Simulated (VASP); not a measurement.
# Driving VASP from ASE on LaC2

Do ASE scripts that read LaC2 from different structure formats give one answer, and do several routes find one equilibrium volume? All runs use PBEsol. Left out of this account: at least 1 further run (fields: a reference on another mesh). The start is a cell from a database of measured crystal structures.

Method: PBEsol; plane waves and PAW (La, C), in VASP 6.6.1.

## 1. The structure

The structure is tetragonal, space group I4/mmm (No. 139). The conventional cell has a = 3.934 Å, b = 3.934 Å, c = 6.572 Å, α = 90.00°, β = 90.00°, γ = 90.00°. La has 10 C at 2.65 to 2.85 Å nearest. Nearest to C lie 1 C at 1.27 Å and 5 La at 2.65 to 2.85 Å. Farther neighbours are not listed.

As a file:

```cif
data_structure
_symmetry_space_group_name_H-M 'P 1'
_symmetry_Int_Tables_number 1
_cell_length_a 4.3053
_cell_length_b 4.3053
_cell_length_c 4.3053
_cell_angle_alpha 125.629
_cell_angle_beta 125.629
_cell_angle_gamma 80.499
_cell_volume 50.86
loop_
_atom_site_label
_atom_site_type_symbol
_atom_site_fract_x
_atom_site_fract_y
_atom_site_fract_z
_atom_site_occupancy
La1 La 0.00000 0.00000 0.00000 1
C2 C 0.40300 0.40300 0.00000 1
C3 C 0.59700 0.59700 0.00000 1
```

## 2. A single point (PBEsol, through ASE)

A single point through ASE, with the structure typed into the script.

Input file run.py:

```python
import numpy as np
from ase.calculators.vasp import Vasp
from ase import Atoms
from ase.dft.bandgap import bandgap

atoms = Atoms(['La', 'C', 'C'],
              cell=[[-1.967, 1.967, 3.286], [1.967, -1.967, 3.286], [1.967, 1.967, -3.286]],
              scaled_positions=[[0.0, 0.0, 0.0], [0.403, 0.403, 0.0], [0.597, 0.597, 0.0]],
              pbc=True)

calc = Vasp(
    xc='pbesol',
    pp='PBE',
    prec='Accurate',
    encut=520,
    ediff=1e-06,
    nelm=100,
    ismear=-1,
    sigma=0.05,
    lreal=False,
    algo='Normal',
    nbands=15,
    lasph=True,
    lorbit=11,
    lwave=False,
    lcharg=False,
    kpar=4,
    isif=2,
    pp_version='64',
    setups={'La': '', 'C': ''},
    kpts=(11, 11, 11),
    gamma=True,
    txt='vasp.out',
)
atoms.calc = calc

print("energy (eV):", round(atoms.get_potential_energy(), 6))
print("Fermi level (eV):", round(calc.get_fermi_level(), 4))
print("forces (eV/A):")
print(np.round(atoms.get_forces(), 4))
print("stress (GPa, Voigt, tension positive):", np.round(atoms.get_stress() * 160.21766, 3))
gap, p1, p2 = bandgap(calc, direct=False)
print("gap on the mesh (eV):", round(gap, 4))
```

Potentials, in the order of the species: La and C (PBE family, release 64).

Run with:

```bash
$ export ASE_VASP_COMMAND="mpirun -np 4 vasp_std"
$ python run.py
```

The log of the run:

```text
energy (eV): -24.998397
Fermi level (eV): 7.2559
forces (eV/A):
[[-0.     -0.      0.    ]
 [ 0.      0.     -1.4465]
 [-0.     -0.      1.4465]]
stress (GPa, Voigt, tension positive): [ 2.619  2.619 -2.175  0.    -0.    -0.   ]
gap on the mesh (eV): 0.0
```

Wall time 41 s (4 MPI ranks of AMD EPYC 7R43, shared host); peak memory 0.96 GiB.

The logs omit lines about the potential files and the build; timing stands in the text.

ASE turned this into the INCAR:

```
ENCUT = 520.000000
SIGMA = 0.050000
EDIFF = 1.00e-06
ALGO = Normal
GGA = PS
PREC = Accurate
ISIF = 2
ISMEAR = -1
KPAR = 4
LORBIT = 11
NBANDS = 15
NELM = 100
LASPH = .TRUE.
LCHARG = .FALSE.
LWAVE = .FALSE.
LREAL = .FALSE.
```

The KPOINTS that ASE wrote:

```
KPOINTS created by Atomic Simulation Environment
0
Gamma
11 11 11
0 0 0
```

vasp.out:

```text
[banner, memory and clock lines left out]
running    4 mpi-ranks, on    1 nodes
 distrk:  each k-point on    1 cores,    4 groups
 distr:  one band on    1 cores,    1 groups

 POSCAR found type information on POSCAR LaC
 POSCAR found :  2 types and       3 ions
|                                                                             |
|               ----> ADVICE to this user running VASP <----                  |
|                                                                             |
|     You enforced a specific xc type in the INCAR file but a different       |
|     [... a line on the potential file left out ...]
|     I HOPE YOU KNOW WHAT YOU ARE DOING!                                     |
|                                                                             |

 LDA part: xc-table for (Slater+PW92), standard interpolation
 POSCAR, INCAR and KPOINTS ok, starting setup
 FFT: planning ... GRIDC
 FFT: planning ... GRID_SOFT
 FFT: planning ... GRID
 WAVECAR not read
 entering main loop
       N       E                     dE             d eps       ncg     rms          rms(c)
DAV:   1     0.160302575521E+03    0.16030E+03   -0.71358E+03  3828   0.168E+03
DAV:   2    -0.246159705460E+01   -0.16276E+03   -0.15619E+03  5419   0.255E+02
DAV:   3    -0.264474365847E+02   -0.23986E+02   -0.22574E+02  6273   0.124E+02
DAV:   4    -0.275520661040E+02   -0.11046E+01   -0.10987E+01  5931   0.271E+01
DAV:   5    -0.276233495715E+02   -0.71283E-01   -0.71182E-01  5899   0.597E+00    0.825E+00
DAV:   6    -0.250816766828E+02    0.25417E+01   -0.99740E+00  5919   0.185E+01    0.383E+00
DAV:   7    -0.250184100047E+02    0.63267E-01   -0.11118E+00  6020   0.682E+00    0.205E+00
DAV:   8    -0.250066298963E+02    0.11780E-01   -0.22395E-01  6738   0.462E+00    0.468E-01
DAV:   9    -0.250020308669E+02    0.45990E-02   -0.35629E-02  6575   0.148E+00    0.165E-01
DAV:  10    -0.250023824043E+02   -0.35154E-03   -0.36736E-03  6005   0.598E-01    0.611E-02
DAV:  11    -0.250025220164E+02   -0.13961E-03   -0.41418E-04  6189   0.151E-01    0.386E-02
DAV:  12    -0.250025750832E+02   -0.53067E-04   -0.25888E-04  5959   0.125E-01    0.130E-02
DAV:  13    -0.250025815185E+02   -0.64353E-05   -0.41842E-05  6700   0.478E-02    0.627E-03
DAV:  14    -0.250025819756E+02   -0.45713E-06   -0.75114E-06  5808   0.192E-02
   1 F= -.25002582E+02 E0= -.24998397E+02  d E =-.836951E-02
```

OUTCAR, selected parts (step 2):

```text
ion  position               nearest neighbor table
   1  0.000  0.000  0.000-   2 2.65   3 2.65   3 2.85   2 2.85   3 2.85   3 2.85   3 2.85   2 2.85
                             2 2.85   2 2.85
   2  0.403  0.403  0.000-   3 1.27   1 2.65   1 2.85   1 2.85   1 2.85   1 2.85
   3  0.597  0.597  0.000-   2 1.27   1 2.65   1 2.85   1 2.85   1 2.85   1 2.85

  LATTYP: Found a body centered tetragonal cell.
 ALAT       =     3.9340000000
 C/A-ratio  =     1.6705643111

 Subroutine GETGRP returns: Found 16 space group operations
 (whereof 16 operations were pure point group operations)

The static configuration has the point symmetry D_4h.

 Found    126 irreducible k-points:

   k-points           NKPTS =    126   k-points in BZ     NKDIM =    126   number of bands    NBANDS=     15

   dimension x,y,z NGX =    32 NGY =   32 NGZ =   32
   dimension x,y,z NGXF=    64 NGYF=   64 NGZF=   64

   ENCUT  =  520.0 eV  38.22 Ry    6.18 a.u.   8.01  8.01  8.01*2*pi/ulx,y,z

   NELECT =      19.0000    total number of electrons

 k-points in reciprocal lattice and weights: KPOINTS created by Atomic Simulation Env
   0.00000000  0.00000000  0.00000000       0.001
   0.09090909  0.00000000 -0.00000000       0.006
   0.18181818 -0.00000000  0.00000000       0.006
   0.27272727 -0.00000000  0.00000000       0.006
   0.36363636  0.00000000 -0.00000000       0.006
   0.45454545  0.00000000 -0.00000000       0.006
   0.09090909  0.09090909  0.00000000       0.006
   0.18181818  0.09090909 -0.00000000       0.012
   0.27272727  0.09090909 -0.00000000       0.012
[...]
-0.45454545  0.45454545  0.45454545       0.003
  -0.45454545 -0.45454545  0.45454545       0.002

 average (electrostatic) potential at core
       1 -96.5205       2 -47.4273       3 -47.4273

 E-fermi :   7.2559

 k-point     1 :       0.0000    0.0000    0.0000
  band No.  band energies     occupation
    ...
      7       2.4012      2.00000
      8       3.9343      2.00000
      9       3.9343      2.00000
     10       7.1587      1.74960
     11       7.1587      1.74960
     12       7.7131      0.00021
     13       9.1887      0.00000
     14       9.8120      0.00000
     15       9.8283      0.00000

 k-point     2 :       0.0909    0.0000   -0.0000
  band No.  band energies     occupation
    ...
      7       2.8591      2.00000
      8       3.7949      2.00000
      9       3.7989      2.00000
     10       7.1825      1.62559
     11       7.2718      0.84249
     12       7.8367      0.00002
     13       9.2952      0.00000
     14       9.8321      0.00000
     15       9.8359      0.00000

 k-point     3 :       0.1818   -0.0000    0.0000
  band No.  band energies     occupation
    ...
      6       1.4848      2.00000
      7       3.0869      2.00000
      8       3.4581      2.00000
      9       3.7211      2.00000
     10       7.2951      0.62692
     11       7.5875      0.00263
     12       8.1984      0.00000
     13       9.5067      0.00000
     14       9.8081      0.00000
     15       9.8518      0.00000

  Total       -0.8312619     -0.8312619      0.6902332      0.0000000      0.0000000      0.0000000
  in kB      -26.1885932    -26.1885932     21.7455381      0.0000000      0.0000000      0.0000000
  external PRESSURE =     -10.2105494 kB  Pullay stress =       0.0000000 kB

  energy-cutoff  :      520.00
  volume of cell :       50.86
      direct lattice vectors                 reciprocal lattice vectors
    -1.967000000  1.967000000  3.286000000     0.000000000  0.254194204  0.152160682
     1.967000000 -1.967000000  3.286000000     0.254194204  0.000000000  0.152160682
     1.967000000  1.967000000 -3.286000000     0.254194204  0.254194204  0.000000000

 POSITION                                       TOTAL-FORCE (eV/Angst)
 -----------------------------------------------------------------------------------
      0.00000      0.00000      0.00000        -0.000000     -0.000000      0.000000
      0.00000      0.00000      2.64852         0.000000      0.000000     -1.446504
      0.00000      0.00000      3.92348        -0.000000     -0.000000      1.446504
 -----------------------------------------------------------------------------------
    total drift:                               -0.000000     -0.000000     -0.000000

  FREE ENERGIE OF THE ION-ELECTRON SYSTEM (eV)
  ---------------------------------------------------
  free  energy   TOTEN  =       -25.0025819756 eV

  energy  without entropy=      -24.9942124643  energy(sigma->0) =      -24.99839722

 total charge
# of ion       s       p       d       f       tot
--------------------------------------------------
    1        2.023   5.666   0.651   0.157   8.497
    2        0.919   1.585   0.000   0.000   2.504
    3        0.919   1.585   0.000   0.000   2.504
--------------------------------------------------
tot          3.861   8.836   0.651   0.157  13.505

[... 3 further parts left out ...]
```

This run has no spin polarisation. Its electron count is odd, so without a moment it is a metal by construction. The PAW data sets were made with PBE, which is usual practice but a small mismatch for other functionals.

This step gave:

| Item | Value |
| --- | --- |
| SCF cycles | 14 |
| electrons | 19 |
| bands | 15 |
| irreducible k-points | 126 |
| symmetry operations | 16 |
| free energy (TOTEN) | -25.00 eV |
| energy at zero smearing | -25.00 eV |
| Fermi energy | 7.256 eV |
| pressure | -1.021 GPa |
| metallic, judged on the points sampled | yes |

Force by atom:

```csv
atom,x (eV/Å),y (eV/Å),z (eV/Å),size
La1,0.00,0.00,0.00,0.00
C2,0.00,0.00,-1.45,1.45
C3,0.00,0.00,1.45,1.45
```

The pressure is -1.02 GPa and the largest force 1.447 eV/Å, so the cell is not at a minimum at these settings.

## 3. Total energy, forces and stress (PBEsol, through ASE)

System of this step: LaC2. It takes space group I4/mmm (No. 139, tetragonal). Conventional cell: a = 3.934 Å, b = 3.934 Å, c = 6.572 Å, α = 90.00°, β = 90.00°, γ = 90.00°. Nearest to La lie 10 C at 2.65 to 2.85 Å. Nearest to C lie 1 C at 1.27 Å and 5 La at 2.65 to 2.85 Å. Farther neighbours are not listed.

The single point through ASE, with the structure read from a CIF with its space group. The file expands to the conventional cell of 6 atoms, on a 5×5×3 mesh.

run.py: that of step 2 with these lines changed.

```diff
@@ -2,9 +2,6 @@
 from ase.calculators.vasp import Vasp
-from ase import Atoms
+from ase.io import read
 from ase.dft.bandgap import bandgap
 
-atoms = Atoms(['La', 'C', 'C'],
-              cell=[[-1.967, 1.967, 3.286], [1.967, -1.967, 3.286], [1.967, 1.967, -3.286]],
-              scaled_positions=[[0.0, 0.0, 0.0], [0.403, 0.403, 0.0], [0.597, 0.597, 0.0]],
-              pbc=True)
+atoms = read('LaC2.cif')
 
@@ -21,3 +18,3 @@
     algo='Normal',
-    nbands=15,
+    nbands=25,
     lasph=True,
@@ -30,3 +27,3 @@
     setups={'La': '', 'C': ''},
-    kpts=(11, 11, 11),
+    kpts=(5, 5, 3),
     gamma=True,
```

Input file LaC2.cif:

```cif
data_LaC2
_cell_length_a 3.93400000
_cell_length_b 3.93400000
_cell_length_c 6.57200000
_cell_angle_alpha 90.00000000
_cell_angle_beta 90.00000000
_cell_angle_gamma 90.00000000
_space_group_name_H-M_alt 'I4/mmm'
_space_group_name_Hall '-I 4 2'
_space_group_IT_number 139
loop_
_space_group_symop_operation_xyz
'x,y,z'
'-x,-y,-z'
'-y,x,z'
'y,-x,-z'
'-x,-y,z'
'x,y,-z'
'y,-x,z'
'-y,x,-z'
'x,-y,-z'
'-x,y,z'
'-y,-x,-z'
'y,x,z'
'-x,y,-z'
'x,-y,z'
'y,x,-z'
'-y,-x,z'
'x+1/2,y+1/2,z+1/2'
'-x+1/2,-y+1/2,-z+1/2'
'-y+1/2,x+1/2,z+1/2'
'y+1/2,-x+1/2,-z+1/2'
'-x+1/2,-y+1/2,z+1/2'
'x+1/2,y+1/2,-z+1/2'
'y+1/2,-x+1/2,z+1/2'
'-y+1/2,x+1/2,-z+1/2'
'x+1/2,-y+1/2,-z+1/2'
'-x+1/2,y+1/2,z+1/2'
'-y+1/2,-x+1/2,-z+1/2'
'y+1/2,x+1/2,z+1/2'
'-x+1/2,y+1/2,-z+1/2'
'x+1/2,-y+1/2,z+1/2'
'y+1/2,x+1/2,-z+1/2'
'-y+1/2,-x+1/2,z+1/2'
loop_
_atom_site_label
_atom_site_type_symbol
_atom_site_symmetry_multiplicity
_atom_site_Wyckoff_symbol
_atom_site_fract_x
_atom_site_fract_y
_atom_site_fract_z
_atom_site_occupancy
La1 La 2 a 0.0000000000 0.0000000000 0.0000000000 1
C1 C 4 e 0.0000000000 0.0000000000 0.4030000000 1
```

The log of the run:

```text
energy (eV): -50.027127
Fermi level (eV): 7.1679
forces (eV/A):
[[ 0.     -0.     -0.    ]
 [-0.     -0.     -0.    ]
 [ 0.      0.     -1.5454]
 [-0.      0.      1.5454]
 [-0.      0.     -1.5454]
 [ 0.     -0.      1.5454]]
stress (GPa, Voigt, tension positive): [ 2.903  2.903 -2.632  0.    -0.    -0.   ]
gap on the mesh (eV): 0.0
```

Run time: 20 s. Hardware: 4 MPI ranks; peak memory 0.73 GiB; 72 s of CPU time.

ASE turned this into the INCAR:

```
ENCUT = 520.000000
SIGMA = 0.050000
EDIFF = 1.00e-06
ALGO = Normal
GGA = PS
PREC = Accurate
ISIF = 2
ISMEAR = -1
KPAR = 4
LORBIT = 11
NBANDS = 25
NELM = 100
LASPH = .TRUE.
LCHARG = .FALSE.
LWAVE = .FALSE.
LREAL = .FALSE.
```

ASE turned this into the KPOINTS:

```
KPOINTS created by Atomic Simulation Environment
0
Gamma
5 5 3
0 0 0
```

vasp.out:

```text
[banner, memory and clock lines left out]
running    4 mpi-ranks, on    1 nodes
 distrk:  each k-point on    1 cores,    4 groups
 distr:  one band on    1 cores,    1 groups

 POSCAR found type information on POSCAR LaC
 POSCAR found :  2 types and       6 ions
 [... a notice as in an earlier step ...]

 LDA part: xc-table for (Slater+PW92), standard interpolation
 POSCAR, INCAR and KPOINTS ok, starting setup
 FFT: planning ... GRIDC
 FFT: planning ... GRID_SOFT
 FFT: planning ... GRID
 WAVECAR not read
 entering main loop
       N       E                     dE             d eps       ncg     rms          rms(c)
DAV:   1     0.406218485886E+03    0.40622E+03   -0.14042E+04   600   0.207E+03
DAV:   2     0.435855632619E+02   -0.36263E+03   -0.35515E+03   872   0.356E+02
DAV:   3    -0.456592011615E+02   -0.89245E+02   -0.87949E+02  1097   0.183E+02
DAV:   4    -0.547718390787E+02   -0.91126E+01   -0.90831E+01  1085   0.634E+01
DAV:   5    -0.552202051446E+02   -0.44837E+00   -0.44806E+00  1040   0.150E+01    0.117E+01
DAV:   6    -0.501301788651E+02    0.50900E+01   -0.20108E+01   936   0.236E+01    0.557E+00
DAV:   7    -0.500589288468E+02    0.71250E-01   -0.34015E+00  1015   0.116E+01    0.282E+00
DAV:   8    -0.500483820276E+02    0.10547E-01   -0.71584E-01  1071   0.735E+00    0.827E-01
DAV:   9    -0.500309646966E+02    0.17417E-01   -0.14595E-01  1040   0.263E+00    0.194E-01
DAV:  10    -0.500318661647E+02   -0.90147E-03   -0.14264E-02  1056   0.969E-01    0.783E-02
DAV:  11    -0.500320552001E+02   -0.18904E-03   -0.12228E-03  1056   0.258E-01    0.409E-02
DAV:  12    -0.500320728669E+02   -0.17667E-04   -0.36901E-04  1120   0.147E-01    0.142E-02
DAV:  13    -0.500320708886E+02    0.19783E-05   -0.48399E-05  1040   0.518E-02    0.502E-03
DAV:  14    -0.500320711853E+02   -0.29664E-06   -0.67097E-06   968   0.223E-02
   1 F= -.50032071E+02 E0= -.50027127E+02  d E =-.988802E-02
```

From OUTCAR (step 3):

```text
  LATTYP: Found a simple tetragonal cell.
 ALAT       =     3.9340000000
 C/A-ratio  =     1.6705643111

The static configuration has the point symmetry D_4h.

 Found     12 irreducible k-points:

   k-points           NKPTS =     12   k-points in BZ     NKDIM =     12   number of bands    NBANDS=     25

   dimension x,y,z NGX =    30 NGY =   30 NGZ =   50
   dimension x,y,z NGXF=    60 NGYF=   60 NGZF=  100

   ENCUT  =  520.0 eV  38.22 Ry    6.18 a.u.   7.31  7.31 12.22*2*pi/ulx,y,z

   NELECT =      38.0000    total number of electrons

 E-fermi :   7.1679

 k-point     1 :       0.0000    0.0000    0.0000
  band No.  band energies     occupation
    ...
     17       3.9434      2.00000
     18       4.5432      2.00000
     19       6.4463      2.00000
     20       7.1670      1.00912
     21       7.1670      1.00912
     22       7.7017      0.00005
     23       9.1834      0.00000
     24       9.6115      0.00000
     25       9.6534      0.00000

 k-point     2 :       0.2000    0.0000    0.0000
  band No.  band energies     occupation
    ...
     15       3.3266      2.00000
     16       3.4215      2.00000
     17       3.4927      2.00000
     18       4.4424      2.00000
     19       7.1017      1.58006
     20       7.3450      0.05625
     21       7.4234      0.01201
     22       8.3966      0.00000
     23       9.3456      0.00000
     24       9.4121      0.00000
    ...

  Total       -1.8428391     -1.8428391      1.6707426      0.0000000      0.0000000      0.0000000
  in kB      -29.0289768    -29.0289768     26.3180599      0.0000000      0.0000000      0.0000000
  external PRESSURE =     -10.5799646 kB  Pullay stress =       0.0000000 kB

  energy-cutoff  :      520.00
  volume of cell :      101.71
      direct lattice vectors                 reciprocal lattice vectors
     3.934000000  0.000000000  0.000000000     0.254194204  0.000000000  0.000000000
     0.000000000  3.934000000  0.000000000     0.000000000  0.254194204  0.000000000
     0.000000000  0.000000000  6.572000000     0.000000000  0.000000000  0.152160682

 POSITION                                       TOTAL-FORCE (eV/Angst)
 -----------------------------------------------------------------------------------
      0.00000      0.00000      0.00000         0.000000     -0.000000     -0.000000
      1.96700      1.96700      3.28600        -0.000000     -0.000000     -0.000000
      0.00000      0.00000      2.64852         0.000000      0.000000     -1.545447
      0.00000      0.00000      3.92348        -0.000000      0.000000      1.545447
      1.96700      1.96700      5.93452        -0.000000      0.000000     -1.545447
      1.96700      1.96700      0.63748         0.000000     -0.000000      1.545447
 -----------------------------------------------------------------------------------
    total drift:                                0.000000      0.000000      0.000000

  FREE ENERGIE OF THE ION-ELECTRON SYSTEM (eV)
  ---------------------------------------------------
  free  energy   TOTEN  =       -50.0320711853 eV

  energy  without entropy=      -50.0221831603  energy(sigma->0) =      -50.02712717

 total charge
# of ion       s       p       d       f       tot
--------------------------------------------------
    1        2.023   5.666   0.644   0.161   8.494
    2        2.023   5.666   0.644   0.161   8.494
    3        0.919   1.586   0.000   0.000   2.505
    4        0.919   1.586   0.000   0.000   2.505
    5        0.919   1.586   0.000   0.000   2.505
    6        0.919   1.586   0.000   0.000   2.505
--------------------------------------------------
tot          7.722  17.677   1.287   0.321  27.007

[... 1 part as in an earlier step ...]

[... 7 further parts left out ...]
```

The k-mesh is coarse for a metal.

Numbers from this step:

| Item | Value |
| --- | --- |
| electrons | 38 |
| bands | 25 |
| irreducible k-points | 12 |
| free energy (TOTEN) | -50.0321 eV |
| energy at zero smearing | -50.0271 eV |
| Fermi energy | 7.168 eV |
| pressure | -1.058 GPa |

Force by atom:

```csv
atom,x (eV/Å),y (eV/Å),z (eV/Å),size
La1,0.00,0.00,0.00,0.00
La2,0.00,0.00,0.00,0.00
C3,0.00,0.00,-1.55,1.55
C4,0.00,0.00,1.55,1.55
C5,0.00,0.00,-1.55,1.55
C6,0.00,0.00,1.55,1.55
```

The energy lies -5.06 meV an atom from the first script, since this cell and mesh sample the zone at other points.

(Part 1 of 3 ends here.)

[Lines on the potential files, build, host, timing and source positions are cut from VASP's logs without a mark.]

[Logs are printed without paths, hosts, clocks, repeated set-up lines and the standing remarks that a program may print on its own settings, such as how far it seeks lower states.]

[Hosts, paths, dates, database ids (printed as entryN), source tags and the programs' standing remarks are cut or masked in the printed files.]

[A measured line is paired with the nearest computed mode of its activity, which favours agreement.]

[In band tables of VASP the shares of atoms and orbitals are scaled to a sum of 1 inside the atoms' spheres.]
